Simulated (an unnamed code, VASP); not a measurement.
# SrB4: VASP beside the unnamed code, part 2 of 2

One calculation is typed for both programs; each brings its own data sets. How far apart do they land? The cell is generated by rule, not measured, and may not be a known phase. The cell is taken from a series of runs on this material, whose earlier steps may have relaxed, scaled, displaced or heated it; both programs get it as it stands.

VASP 6.6.1 and the unnamed code.

So far: Set-up; the unnamed code: zone-centre phonons, PBEsol; VASP: zone-centre phonons, PBEsol.

## (3) VASP: zone-centre phonons, PBEsol (continued)

Level of this step: PBEsol; plane waves and PAW (Sr_sv, B); invented cell (VASP).

Numbers of over 12 decimals in the logs are rounded to 6 here.

Parts of OUTCAR (step 3):

```text
ion  position               nearest neighbor table
   1  0.000  0.000  0.000-   4 2.83   5 2.83   5 2.83   5 2.83   5 2.83   4 2.83   4 2.83   4 2.83
                             2 3.06   3 3.06   3 3.06   2 3.06   3 3.06   2 3.06   2 3.06   3 3.06
   2  0.250  0.750  0.500-   4 1.80   5 1.80   4 1.80   5 1.80   1 3.06   1 3.06   1 3.06   1 3.06

  LATTYP: Found a body centered tetragonal cell.
 ALAT       =     3.1456716314
 C/A-ratio  =     3.3449623005

 Subroutine GETGRP returns: Found 16 space group operations
 (whereof 16 operations were pure point group operations)

The static configuration has the point symmetry D_4h.

 Found    349 irreducible k-points:

   k-points           NKPTS =    349   k-points in BZ     NKDIM =    349   number of bands    NBANDS=     17

   dimension x,y,z NGX =    42 NGY =   42 NGZ =   42
   dimension x,y,z NGXF=    84 NGYF=   84 NGZF=   84

   ENCUT  =  500.0 eV  36.75 Ry    6.06 a.u.  10.41 10.41 10.41*2*pi/ulx,y,z

   NELECT =      22.0000    total number of electrons

 k-points in reciprocal lattice and weights: Automatic mesh
   0.00000000  0.00000000  0.00000000       0.000
   0.06250000  0.00000000  0.00000000       0.002
   0.12500000  0.00000000  0.00000000       0.002
   0.18750000  0.00000000 -0.00000000       0.002
   0.25000000  0.00000000  0.00000000       0.002
   0.31250000 -0.00000000  0.00000000       0.002
   0.37500000  0.00000000 -0.00000000       0.002
   0.43750000  0.00000000  0.00000000       0.002
   0.50000000  0.00000000  0.00000000       0.001
[...]
0.31250000  0.06250000  0.06250000       0.004
[...]
POSITION                                       TOTAL-FORCE (eV/Angst)
 -----------------------------------------------------------------------------------
      0.00000      0.00000      0.00000        -0.000000     -0.000000      0.000000
      1.57284     -0.00000      2.63054        -0.000000     -0.000000      0.000000
     -0.00000      1.57284      2.63054        -0.000000     -0.000000      0.000000
      0.00000      0.00000      3.51434        -0.000000     -0.000000     -0.006759
      0.00000      0.00000      7.00782         0.000000      0.000000      0.006759
 -----------------------------------------------------------------------------------
    total drift:                               -0.000000      0.000000      0.000000

 Eigenvectors and eigenvalues of the dynamical matrix
 ----------------------------------------------------

   1 f  =   22.542576 THz   141.639182 2PiTHz  751.939393 cm-1    93.228561 meV
             X         Y         Z           dx          dy          dz
      0.000000  0.000000  0.000000    -0.000000    0.000000    0.000000
      1.572836 -0.000000  2.630538    -0.401254    0.166865   -0.000000
     -0.000000  1.572836  2.630538     0.401254   -0.166865    0.000000
      0.000000  0.000000  3.514338     0.515049    0.214187    0.000000
      0.000000  0.000000  7.007815    -0.515049   -0.214187   -0.000000

   2 f  =   22.542576 THz   141.639182 2PiTHz  751.939393 cm-1    93.228561 meV
             X         Y         Z           dx          dy          dz
      0.000000  0.000000  0.000000    -0.000000    0.000000   -0.000000
      1.572836 -0.000000  2.630538    -0.166865   -0.401254   -0.000000
     -0.000000  1.572836  2.630538     0.166865    0.401254   -0.000000
      0.000000  0.000000  3.514338     0.214187   -0.515049    0.000000
      0.000000  0.000000  7.007815    -0.214187    0.515049    0.000000

   3 f  =   20.113946 THz   126.379651 2PiTHz  670.929026 cm-1    83.184560 meV
             X         Y         Z           dx          dy          dz
      0.000000  0.000000  0.000000     0.009289   -0.031432    0.000000
      1.572836 -0.000000  2.630538     0.134841   -0.456261   -0.000000
     -0.000000  1.572836  2.630538     0.134841   -0.456261   -0.000000
      0.000000  0.000000  3.514338    -0.148112    0.501168    0.000000
      0.000000  0.000000  7.007815    -0.148112    0.501168    0.000000

   4 f  =   20.113946 THz   126.379651 2PiTHz  670.929026 cm-1    83.184560 meV
             X         Y         Z           dx          dy          dz
      0.000000  0.000000  0.000000     0.031432    0.009289    0.000000
      1.572836 -0.000000  2.630538     0.456261    0.134841   -0.000000
     -0.000000  1.572836  2.630538     0.456261    0.134841   -0.000000
      0.000000  0.000000  3.514338    -0.501168   -0.148112    0.000000
      0.000000  0.000000  7.007815    -0.501168   -0.148112    0.000000

   5 f  =   19.079011 THz   119.876964 2PiTHz  636.407316 cm-1    78.904415 meV
             X         Y         Z           dx          dy          dz
      0.000000  0.000000  0.000000    -0.000000    0.000000    0.044732
      1.572836 -0.000000  2.630538    -0.000000    0.000000   -0.530594
     -0.000000  1.572836  2.630538    -0.000000    0.000000   -0.530594
      0.000000  0.000000  3.514338     0.000000   -0.000000    0.466337
      0.000000  0.000000  7.007815     0.000000   -0.000000    0.466337

   6 f  =   17.927826 THz   112.643856 2PiTHz  598.007921 cm-1    74.143499 meV
             X         Y         Z           dx          dy          dz
      0.000000  0.000000  0.000000    -0.000000    0.000000    0.000000
      1.572836 -0.000000  2.630538    -0.000000    0.000000   -0.000000
     -0.000000  1.572836  2.630538    -0.000000    0.000000   -0.000000
      0.000000  0.000000  3.514338     0.000000   -0.000000    0.707107
      0.000000  0.000000  7.007815     0.000000   -0.000000   -0.707107

   7 f  =    7.794622 THz    48.975056 2PiTHz  260.000613 cm-1    32.235953 meV
             X         Y         Z           dx          dy          dz
      0.000000  0.000000  0.000000    -0.000000    0.000000   -0.000000
      1.572836 -0.000000  2.630538     0.000000   -0.000000   -0.707107
     -0.000000  1.572836  2.630538     0.000000   -0.000000    0.707107
      0.000000  0.000000  3.514338     0.000000   -0.000000    0.000000
      0.000000  0.000000  7.007815     0.000000   -0.000000   -0.000000

   8 f  =    6.952020 THz    43.680833 2PiTHz  231.894443 cm-1    28.751234 meV
             X         Y         Z           dx          dy          dz
      0.000000  0.000000  0.000000     0.279250   -0.501565   -0.000000
      1.572836 -0.000000  2.630538    -0.212570    0.381799   -0.000000
     -0.000000  1.572836  2.630538    -0.212570    0.381799    0.000000
      0.000000  0.000000  3.514338    -0.184766    0.331860    0.000000
      0.000000  0.000000  7.007815    -0.184766    0.331860   -0.000000

   9 f  =    6.952020 THz    43.680833 2PiTHz  231.894443 cm-1    28.751234 meV
             X         Y         Z           dx          dy          dz
      0.000000  0.000000  0.000000     0.501565    0.279250   -0.000000
      1.572836 -0.000000  2.630538    -0.381799   -0.212570   -0.000000
     -0.000000  1.572836  2.630538    -0.381799   -0.212570    0.000000
      0.000000  0.000000  3.514338    -0.331860   -0.184766    0.000000
      0.000000  0.000000  7.007815    -0.331860   -0.184766    0.000000

  10 f  =    6.466971 THz    40.633176 2PiTHz  215.714929 cm-1    26.745230 meV
             X         Y         Z           dx          dy          dz
      0.000000  0.000000  0.000000    -0.000000   -0.000000   -0.573764
      1.572836 -0.000000  2.630538     0.000000    0.000000    0.368488
     -0.000000  1.572836  2.630538     0.000000    0.000000    0.368488
      0.000000  0.000000  3.514338     0.000000    0.000000    0.446781
      0.000000  0.000000  7.007815     0.000000    0.000000    0.446781

  11 f/i=    0.002403 THz     0.015097 2PiTHz    0.080149 cm-1     0.009937 meV
             X         Y         Z           dx          dy          dz
      0.000000  0.000000  0.000000    -0.040594   -0.817147   -0.000000
      1.572836 -0.000000  2.630538    -0.014268   -0.287200   -0.000000
     -0.000000  1.572836  2.630538    -0.014268   -0.287200   -0.000000
      0.000000  0.000000  3.514338    -0.014262   -0.287090   -0.000000
      0.000000  0.000000  7.007815    -0.014262   -0.287090   -0.000000

  12 f/i=    0.002403 THz     0.015097 2PiTHz    0.080149 cm-1     0.009937 meV
             X         Y         Z           dx          dy          dz
      0.000000  0.000000  0.000000     0.817147   -0.040594    0.000000
      1.572836 -0.000000  2.630538     0.287200   -0.014268    0.000000
     -0.000000  1.572836  2.630538     0.287200   -0.014268    0.000000
      0.000000  0.000000  3.514338     0.287090   -0.014262    0.000000
      0.000000  0.000000  7.007815     0.287090   -0.014262    0.000000

  13 f/i=    0.008363 THz     0.052548 2PiTHz    0.278970 cm-1     0.034588 meV
             X         Y         Z           dx          dy          dz
      0.000000  0.000000  0.000000     0.000000    0.000000   -0.817798
      1.572836 -0.000000  2.630538     0.000000    0.000000   -0.287553
     -0.000000  1.572836  2.630538     0.000000    0.000000   -0.287553
      0.000000  0.000000  3.514338     0.000000    0.000000   -0.287952
      0.000000  0.000000  7.007815     0.000000    0.000000   -0.287952

  14 f/i=   13.473852 THz    84.658708 2PiTHz  449.439323 cm-1    55.723349 meV
             X         Y         Z           dx          dy          dz
      0.000000  0.000000  0.000000    -0.000000   -0.000000   -0.000000
      1.572836 -0.000000  2.630538    -0.243301   -0.501952   -0.000000
     -0.000000  1.572836  2.630538     0.243301    0.501952    0.000000
      0.000000  0.000000  3.514338    -0.189546    0.391051   -0.000000
      0.000000  0.000000  7.007815     0.189546   -0.391051   -0.000000

  15 f/i=   13.473852 THz    84.658708 2PiTHz  449.439323 cm-1    55.723349 meV
             X         Y         Z           dx          dy          dz
      0.000000  0.000000  0.000000    -0.000000   -0.000000   -0.000000
      1.572836 -0.000000  2.630538    -0.501952    0.243301    0.000000
     -0.000000  1.572836  2.630538     0.501952   -0.243301    0.000000
      0.000000  0.000000  3.514338    -0.391051   -0.189546    0.000000
      0.000000  0.000000  7.007815     0.391051    0.189546    0.000000

 ELASTIC MODULI CONTR FROM IONIC RELAXATION (kBar)
 Direction    XX          YY          ZZ          XY          YZ          ZX
 --------------------------------------------------------------------------------
 XX        -169.7700   -147.2555   -152.0679      0.0000     -0.0000      0.0000
 YY        -147.2555   -169.7700   -152.0679      0.0000      0.0000      0.0000
 ZZ        -152.0679   -152.0679   -145.8850      0.0000      0.0000      0.0000
 XY           0.0000      0.0000      0.0000      0.0000      0.0000      0.0000
 YZ          -0.0000      0.0000      0.0000      0.0000   -328.5481      0.0000
 ZX           0.0000      0.0000      0.0000      0.0000      0.0000   -309.7471
 --------------------------------------------------------------------------------
```

## (4) Side by side

Known differences besides the potentials themselves: the cutoff is 420 eV in the unnamed code and 500 eV in VASP; the unnamed code makes its cores anew for this functional, VASP keeps those of its PBE data sets. Total energies have different zeros and are not compared.

The two programs side by side:

| quantity | unnamed code | VASP | difference |
| --- | --- | --- | --- |
| optical mode 1 to 2 (imaginary, printed as negative) (cm⁻¹) | -449.7 | -449.4 | -0.3 |
| optical mode 3 (cm⁻¹) | 212.2 | 215.7 | -1.61 % |
| optical mode 4 to 5 (cm⁻¹) | 230.8 | 231.9 | -0.47 % |
| optical mode 6 (cm⁻¹) | 255.0 | 260.0 | -1.93 % |
| optical mode 7 (cm⁻¹) | 596.4 | 598.0 | -0.27 % |
| optical mode 8 (cm⁻¹) | 634.6 | 636.4 | -0.28 % |
| optical mode 9 to 10 (cm⁻¹) | 667.5 | 670.9 | -0.52 % |
| optical mode 11 to 12 (cm⁻¹) | 747.6 | 751.9 | -0.58 % |

Modes are paired by rising frequency, not by their patterns, so a pair may set unlike modes beside each other; they are those without the splitting of longitudinal modes.

## (5) What came out

```
r.m.s. difference of the optical zone-centre modes, each program's sorted by frequency (zone-centre phonons, PBEsol) : 3.0 cm⁻¹
difference in optical mode 6 (zone-centre phonons, PBEsol)                                                           : -1.9 %
```

What this shows: The r.m.s. difference of the optical zone-centre modes, each program's sorted by frequency is 3.0 cm⁻¹ (zone-centre phonons, PBEsol). Among the rows given in per cent, the largest difference of the zone-centre phonons, PBEsol pair is in optical mode 6, -1.9 %. Such differences can come from data sets, numerical settings and the points named under the comparisons, not from the functional's error against experiment.

Measured cost of the runs behind these results (DFPT phonons, PBEsol, SrB4, 5 atoms, k-mesh 16×16×16), on shared hosts:

| program | cutoff | hardware | wall time |
| --- | --- | --- | --- |
| VASP | 500 eV | 2 MPI ranks of Intel Xeon Platinum 8488C (Sapphire Rapids) | not given |
| unnamed code | 420 eV | 8 threads of Arm Neoverse V1 | 72 s |

[Lines on the potential files, build, host, timing and source positions are cut from VASP's logs without a mark.]

[Logs are printed without paths, hosts, clocks, repeated set-up lines and the standing remarks that a program may print on its own settings, such as how far it seeks lower states.]

[Hosts, paths, dates, database ids (printed as entryN), source tags and the programs' standing remarks are cut or masked in the printed files.]

[VASP runs that did not converge can be left out without a line of their own.]
